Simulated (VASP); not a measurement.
# Cd2Ni (R3m) in VASP: reference runs

Aim: a first look at Cd2Ni with PBE, on the cell as given.

Everything below comes from runs of VASP 6.6.1. Logs are shortened: lines on timing, memory, paths and dates and some standing lists are left out, and cuts for length are marked.

## (1) The structure

It takes space group R3m (No. 160, trigonal). The conventional cell has a = 4.517 Å, b = 4.517 Å, c = 10.332 Å, α = 90.00°, β = 90.00°, γ = 120.00°. Cd (site symmetry 3m) is surrounded by 3 Cd at 2.61 Å and 4 Ni at 2.65 to 2.99 Å. Around Cd (site symmetry 3m) lie 3 Cd at 2.61 Å and 3 Ni at 2.68 Å. Ni (site symmetry 3m) has 7 Cd at 2.65 to 2.99 Å as nearest neighbours.

The cell was built by a generator and needn't be a form met in nature.

## (2) Single point, PBE, collinear spin, ferromagnetic start

INCAR reads:

```
  PREC = Accurate
  ENCUT = 520
  EDIFF = 1E-7
  ISMEAR = -1
  SIGMA = 0.05
  LREAL = F
  LASPH = T
  NELM = 120
  ALGO = Normal
  ISIF = 2
  LWAVE = F
  LCHARG = F
  ISPIN = 2
  MAGMOM = 0 0 1
  LORBIT = 11
  LMAXMIX = 4
  GGA = PE
  NBANDS = 28
```

KPOINTS reads:

```
Automatic mesh
0
Gamma
  7 7 7
```

POSCAR reads:

```
Cd2Ni
1.0
    2.2586202200      1.3040149900      3.4438874300
   -2.2586202200      1.3040149900      3.4438874300
    0.0000000000     -2.6080299800      3.4438874300
Cd Ni
2 1
Direct
    0.0595662400      0.0595662400      0.0595662400
    0.3764477100      0.3764477100      0.3764477100
    0.7703181200      0.7703181200      0.7703181200
```

Potentials or basis: VASP PAW PBE potentials, release 64 (Cd, Ni).

Run with:

```sh
$ cat potpaw_PBE.64/Cd/POTCAR potpaw_PBE.64/Ni/POTCAR > POTCAR
$ mpirun -np 1 vasp_std > vasp.out
```

OUTCAR:

```text
PREC = Accurate
   ENCUT = 520
   EDIFF = 1E-7
   ISMEAR = -1
   LREAL = F
   LASPH = T
   NELM = 120
   ISIF = 2
   ISPIN = 2
   LORBIT = 11
   GGA = PE

 ion  position               nearest neighbor table
   1  0.060  0.060  0.060-   2 2.61   2 2.61   2 2.61   3 2.65   3 2.65   3 2.65   3 2.99   2 3.27

   2  0.376  0.376  0.376-   1 2.61   1 2.61   1 2.61   3 2.68   3 2.68   3 2.68   1 3.27
   3  0.770  0.770  0.770-   1 2.65   1 2.65   1 2.65   2 2.68   2 2.68   2 2.68   1 2.99

  LATTYP: Found a trigonal (rhomboedric) cell.
 ALAT       =     4.3199746553
 COS(alpha) =     0.4532937718

  Lattice vectors:

 A1 = (   2.2586202200,   1.3040149900,   3.4438874300)
 A2 = (  -2.2586202200,   1.3040149900,   3.4438874300)
 A3 = (   0.0000000000,  -2.6080299800,   3.4438874300)

Analysis of symmetry for initial positions (statically):
=====================================================================
 Subroutine PRICEL returns:
 Original cell was already a primitive cell.

 Routine SETGRP: Setting up the symmetry group for a
 trigonal (rhombohedral) supercell.

 Subroutine GETGRP returns: Found  6 space group operations
 (whereof  6 operations were pure point group operations)
 out of a pool of 12 trial point group operations.

The static configuration has the point symmetry C_3v.

Analysis of symmetry for dynamics (positions and initial velocities):
=====================================================================
 Subroutine PRICEL returns:
 Original cell was already a primitive cell.

 Routine SETGRP: Setting up the symmetry group for a
 trigonal (rhombohedral) supercell.

 Subroutine GETGRP returns: Found  6 space group operations
 (whereof  6 operations were pure point group operations)
 out of a pool of 12 trial point group operations.

The dynamic configuration has the point symmetry C_3v.

Analysis of structural, dynamic, and magnetic symmetry:
=====================================================================
 Subroutine PRICEL returns:
 Original cell was already a primitive cell.

 Routine SETGRP: Setting up the symmetry group for a
 trigonal (rhombohedral) supercell.

 Subroutine GETGRP returns: Found  6 space group operations
 (whereof  6 operations were pure point group operations)
 out of a pool of 12 trial point group operations.

The overall configuration has the point symmetry C_3v.

 Subroutine INISYM returns: Found  6 space group operations
 (whereof  6 operations are pure point group operations),
 and found     1 'primitive' translations

----------------------------------------------------------------------------------------

                                     Primitive cell

  volume of cell :      60.8592

  direct lattice vectors                    reciprocal lattice vectors
     2.258620220  1.304014990  3.443887430     0.221374092  0.127810392  0.096789846
    -2.258620220  1.304014990  3.443887430    -0.221374092  0.127810392  0.096789846
     0.000000000 -2.608029980  3.443887430     0.000000000 -0.255620783  0.096789846

  length of vectors
     4.319974655  4.319974655  4.319974654     0.273331775  0.273331775  0.273331775

  position of ions in fractional coordinates (direct lattice)
     0.059566240  0.059566240  0.059566240
     0.376447710  0.376447710  0.376447710
     0.770318120  0.770318120  0.770318120

  ion indices of the primitive-cell ions
   primitive index   ion index
                 1           1
                 2           2
                 3           3

----------------------------------------------------------------------------------------

 KPOINTS: Automatic mesh

Automatic generation of k-mesh.
 Grid dimensions read from file:
 generate k-points for:    7    7    7

 Generating k-lattice:

  Cartesian coordinates                     Fractional coordinates (reciprocal lattice)
     0.031624870  0.018258627  0.013827121     0.142857143  0.000000000  0.000000000
    -0.031624870  0.018258627  0.013827121     0.000000000  0.142857143  0.000000000
     0.000000000 -0.036517255  0.013827121     0.000000000  0.000000000  0.142857143

  Length of vectors
     0.039047396  0.039047396  0.039047396

  Shift w.r.t. Gamma in fractional coordinates (k-lattice)
     0.000000000  0.000000000  0.000000000

 Subroutine IBZKPT returns following result:
 ===========================================

 Found     44 irreducible k-points:

 Following reciprocal coordinates:
            Coordinates               Weight
  0.000000  0.000000  0.000000      1.000000
  0.142857  0.000000  0.000000      6.000000
  0.285714 -0.000000  0.000000      6.000000
  0.428571 -0.000000  0.000000      6.000000
  0.142857  0.142857  0.000000      6.000000
  0.285714  0.142857  0.000000     12.000000
[... 16 lines left out ...]
  0.285714  0.285714  0.142857      6.000000
  0.428571  0.285714  0.142857     12.000000
 [... further k-points ...]
   k-points           NKPTS =     44   k-points in BZ     NKDIM =     44   number of bands    NBANDS=     28
   number of dos      NEDOS =    301   number of ions     NIONS =      3
   total plane-waves  NPLWV =  32768
   dimension x,y,z NGX =    32 NGY =   32 NGZ =   32
   dimension x,y,z NGXF=    64 NGYF=   64 NGZF=   64
   ions per type =               2   1
   NGX,Y,Z   is equivalent  to a cutoff of  12.31, 12.31, 12.31 a.u.
   NGXF,Y,Z  is equivalent  to a cutoff of  24.63, 24.63, 24.63 a.u.
 SYSTEM =  unknown system
   PREC   = accura    normal or accurate (medium, high low for compatibility)
   ISTART =      0    job   : 0-new  1-cont  2-samecut
   ICHARG =      2    charge: 1-file 2-atom 10-const
   ISPIN  =      2    spin polarized calculation?
   LNONCOLLINEAR =      F non collinear calculations
   LSORBIT =      F    spin-orbit coupling
   LASPH  =      T    aspherical Exc in radial PAW
   ENCUT  =  520.0 eV  38.22 Ry    6.18 a.u.   8.03  8.03  8.03*2*pi/ulx,y,z
   NELM   =    120;   NELMIN=  2; NELMDL= -5     # of ELM steps
   EDIFF  = 0.1E-06   stopping-criterion for ELM
   LREAL  =      F    real-space projection
   EDIFFG = 0.1E-05   stopping-criterion for IOM
   NSW    =      0    number of steps for IOM
   IBRION =     -1    ionic relax: 0-MD 1-quasi-New 2-CG
   NFREE  =      0    steps in history (QN), initial steepest desc. (CG)
   ISIF   =      2    stress and relaxation
   ISYM   =      2    0-nonsym 1-usesym 2-fastsym
   POTIM  = 0.5000    time-step for ionic-motion
   TEBEG  =    0.0;   TEEND  =   0.0 temperature during run
   PSTRESS=    0.0 pullay stress
   NELECT =      34.0000    total number of electrons
   NUPDOWN=      -1.0000    fix difference up-down
   EMIN   =  10.00;   EMAX   =-10.00  energy-range for DOS
   EFERMI =   0.00;   METHOD = LEGACY
   ISMEAR =    -1;   SIGMA  =   0.05  broadening in eV -4-tet -1-fermi 0-gaus
   EFERMI_NEDOS =   21; number of points for ismear=-14 and -15
   IALGO  =     38    algorithm
   IMIX   =      4    mixing-type and parameters
     AMIX     =   0.40;   BMIX     =  1.00
     AMIX_MAG =   1.60;   BMIX_MAG =  1.00
  volume/ion in A,a.u.               =      20.29       136.90
  Fermi-wavevector in a.u.,A,eV,Ry     =   1.348318  2.547952 24.734883  1.817963
  Thomas-Fermi vector in A             =   2.475997
   LORBIT       =     11    0 simple, 1 ext, 2 COOP (PROOUT), +10 PAW based schemes
   GGA     = PE    functional components
   LHFCALC =     F    Hartree Fock is set to
   AEXX    =    0.0000 exact exchange contribution
   IVDW    =     0    specifies the selected vdW correction
   LEPSILON=     F    determine dielectric tensor
   LRPA    =     F    only Hartree local field effects (RPA)
 spin polarized calculation
  energy-cutoff  :      520.00
  volume of cell :       60.86
 maximum number of plane-waves:      1656
   NGX = 17   NGY = 17   NGZ = 17

 number of electron      33.9999992 magnetization      -0.0046746

 number of electron      33.9999992 magnetization       0.0000308

 Free energy of the ion-electron system (eV)
  ---------------------------------------------------
  ext. energy  EPLUGINS =         0.00000000
  ---------------------------------------------------
  free energy    TOTEN  =        -5.59722810 eV

  energy without entropy =       -5.58270322  energy(sigma->0) =       -5.58996566

 E-fermi :   2.8518     XC(G=0): -10.6958

 val. band max:        2.8407572818   @ k =  -0.2857   0.4286   0.2857
 cond. band min:       2.8612167706   @ k =   0.2857  -0.0000   0.0000
 fundamental gap:      0.0204594888
 Fermi energy:         2.8518302442

 spin component 1

 k-point     1 :       0.0000    0.0000    0.0000
  band No.  band energies     occupation
      1      -6.7539      1.00000
      2      -6.2313      1.00000
      3      -6.2313      1.00000
      4      -6.2183      1.00000
      5      -6.2183      1.00000
      6      -5.8733      1.00000
[... 20 lines left out ...]
     27      13.0579      0.00000
     28      14.4390      0.00000

 k-point     2 :       0.1429    0.0000    0.0000
  band No.  band energies     occupation
      1      -6.7101      1.00000
      2      -6.4223      1.00000
      3      -6.4094      1.00000
      4      -6.2206      1.00000
      5      -6.1513      1.00000
      6      -5.7301      1.00000
[... 20 lines left out ...]
     27      12.7736      0.00000
     28      15.7239      0.00000

 k-point     3 :       0.2857   -0.0000    0.0000
  band No.  band energies     occupation
      1      -6.7423      1.00000
      2      -6.6146      1.00000
      3      -6.5120      1.00000
      4      -6.2898      1.00000
      5      -6.0485      1.00000
      6      -5.6002      1.00000
[... 616 lines left out ...]
      3      -6.3985      1.00000
      4      -6.1550      1.00000
      5      -6.1035      1.00000
      6      -5.7352      1.00000
[... 20 lines left out ...]
     27      16.2612      0.00000
     28      16.6929      0.00000

 k-point    24 :       0.4286    0.2857    0.1429
  band No.  band energies     occupation
      1      -6.7251      1.00000
      2      -6.5377      1.00000
      3      -6.5043      1.00000
      4      -6.1972      1.00000
      5      -6.0050      1.00000
      6      -5.6306      1.00000
[... 20 lines left out ...]
     27      16.5878      0.00000
     28      17.4999      0.00000

 [... further k-points ...]

 spin component 2

 k-point     1 :       0.0000    0.0000    0.0000
  band No.  band energies     occupation
      1      -6.7539      1.00000
      2      -6.2313      1.00000
      3      -6.2313      1.00000
      4      -6.2183      1.00000
      5      -6.2183      1.00000
      6      -5.8733      1.00000
[... 20 lines left out ...]
     27      13.0579      0.00000
     28      14.4391      0.00000

 k-point     2 :       0.1429    0.0000    0.0000
  band No.  band energies     occupation
      1      -6.7101      1.00000
      2      -6.4223      1.00000
      3      -6.4094      1.00000
      4      -6.2206      1.00000
      5      -6.1513      1.00000
      6      -5.7301      1.00000
[... 20 lines left out ...]
     27      12.7736      0.00000
     28      15.7239      0.00000

 k-point     3 :       0.2857   -0.0000    0.0000
  band No.  band energies     occupation
      1      -6.7423      1.00000
      2      -6.6146      1.00000
      3      -6.5120      1.00000
      4      -6.2898      1.00000
      5      -6.0485      1.00000
      6      -5.6002      1.00000
[... 616 lines left out ...]
      3      -6.3985      1.00000
      4      -6.1550      1.00000
      5      -6.1035      1.00000
      6      -5.7352      1.00000
[... 20 lines left out ...]
     27      16.2612      0.00000
     28      16.6929      0.00000

 k-point    24 :       0.4286    0.2857    0.1429
  band No.  band energies     occupation
      1      -6.7251      1.00000
      2      -6.5377      1.00000
      3      -6.5043      1.00000
      4      -6.1972      1.00000
      5      -6.0050      1.00000
      6      -5.6306      1.00000
[... 20 lines left out ...]
     27      16.5878      0.00000
     28      17.4999      0.00000

 [... further k-points ...]

------------------------ aborting loop because EDIFF is reached ----------------------------------------

  FORCE on cell =-STRESS in cart. coord.  units (eV):
  Direction    XX          YY          ZZ          XY          YZ          ZX
  --------------------------------------------------------------------------------------
  -------------------------------------------------------------------------------------
  Total        4.8652036      4.8652035     -1.6188916      0.0000000     -0.0000000      0.0000000
  in kB      128.0812641    128.0812637    -42.6189131      0.0000000     -0.0000000      0.0000000
  external PRESSURE =      71.1812049 kB  Pullay stress =       0.0000000 kB

 VOLUME and BASIS-vectors are now :
 -----------------------------------------------------------------------------
  energy-cutoff  :      520.00
  volume of cell :       60.86
      direct lattice vectors                 reciprocal lattice vectors
     2.258620220  1.304014990  3.443887430     0.221374092  0.127810392  0.096789846
    -2.258620220  1.304014990  3.443887430    -0.221374092  0.127810392  0.096789846
     0.000000000 -2.608029980  3.443887430     0.000000000 -0.255620783  0.096789846

 POSITION                                       TOTAL-FORCE (eV/Angst)
 -----------------------------------------------------------------------------------
      0.00000      0.00000      0.61542         0.000000      0.000000     -0.102555
      0.00000      0.00000      3.88933         0.000000     -0.000000     -0.161332
      0.00000      0.00000      7.95867         0.000000      0.000000      0.263886
 -----------------------------------------------------------------------------------
    total drift:                                0.000000      0.000000      0.000113

  FREE ENERGIE OF THE ION-ELECTRON SYSTEM (eV)
  ---------------------------------------------------
  free  energy   TOTEN  =        -5.5972281006 eV

  energy  without entropy=       -5.5827032196  energy(sigma->0) =       -5.58996566

 total charge

# of ion       s       p       d       tot
------------------------------------------
    1        0.585   0.396   9.476  10.457
    2        0.581   0.362   9.487  10.430
    3        0.425   0.242   8.458   9.125
--------------------------------------------------
tot          1.592   1.000  27.421  30.013

 magnetization (x)

# of ion       s       p       d       tot
------------------------------------------
    1        0.000  -0.000   0.000   0.000
    2        0.000  -0.000   0.000  -0.000
    3        0.000  -0.000   0.000   0.000
--------------------------------------------------
tot          0.000  -0.000   0.000   0.000
```

It took 88 s on 1 thread of Intel Xeon Platinum 8259CL at 2.50GHz (Skylake/Cascade Lake), shared host; peak memory 0.27 GiB.

What came out:

```yaml
Free_energy: -5.5972 eV
Pressure: 7.1 GPa
Largest_force: 0.264 eV/Å
Band_gap_on_the_k_mesh: none (metal or under the smearing width)
Net_moment: 0.00 μB per cell
Valence_electrons_inside_the_program's_atomic_spheres: Cd 10.46, 10.43; Ni 9.12
```

Forces in eV/Å, atoms in the order of the input:
```
Cd   0.000  0.000 -0.103
Cd   0.000  0.000 -0.161
Ni   0.000  0.000  0.264
```

Stress tensor (GPa, compression positive):
```
12.81  0.00  0.00
 0.00 12.81  0.00
 0.00  0.00 -4.26
```
